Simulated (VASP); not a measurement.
The cell holds one ZnS (wurtzite) (1 1 -2 0) slab, with vacuum along c, ions free to move until forces fall under 0.03 eV/Å, no reconstruction beyond this cell, dipole correction on. Ionisation potential and electron affinity count from the cell's own band edges, surface states included.

```
ZnS
1.0
    6.66597     0.00000     0.00000
    0.00000     6.30427     0.00000
    0.00000     0.00000    24.73382
Zn S
10 10
Direct
  0.11444   0.03111   0.36204
  0.88556   0.53111   0.36204
  0.66894   0.98848   0.41965
  0.33106   0.48848   0.41965
  0.16657   0.99095   0.50000
  0.83343   0.49095   0.50000
  0.66894   0.98848   0.58035
  0.33106   0.48848   0.58035
  0.11444   0.03111   0.63796
  0.88556   0.53111   0.63796
  0.17907   0.37255   0.33997
  0.82093   0.87255   0.33997
  0.66737   0.36619   0.42202
  0.33263   0.86619   0.42202
  0.16953   0.36740   0.50000
  0.83047   0.86740   0.50000
  0.66737   0.36619   0.57798
  0.33263   0.86619   0.57798
  0.17907   0.37255   0.66003
  0.82093   0.87255   0.66003
```

The numbers are results of PBE GGA, VASP's PBE PAW potentials (set 64) (plane waves; VASP 6.6.1), not measurements. Run with 400 eV cut-off, 3×3×1 Γ-centred mesh, Gaussian smearing of 0.050 eV, potentials Zn S.

Slab and bulk use different k-meshes, so the surface energy is good to a few per cent at best.

Task: Predict its surface energy, ionisation potential, electron affinity, band gap (on the k-mesh).

Result: 
```
Quantity                      Value
------------------------  ---------
surface energy            0.37 J/m²
ionisation potential        6.16 eV
electron affinity           3.62 eV
band gap (on the k-mesh)    2.55 eV
```

The cell is a thin slab with vacuum, built from ZnS (wurtzite, the high-temperature form): (110) face.
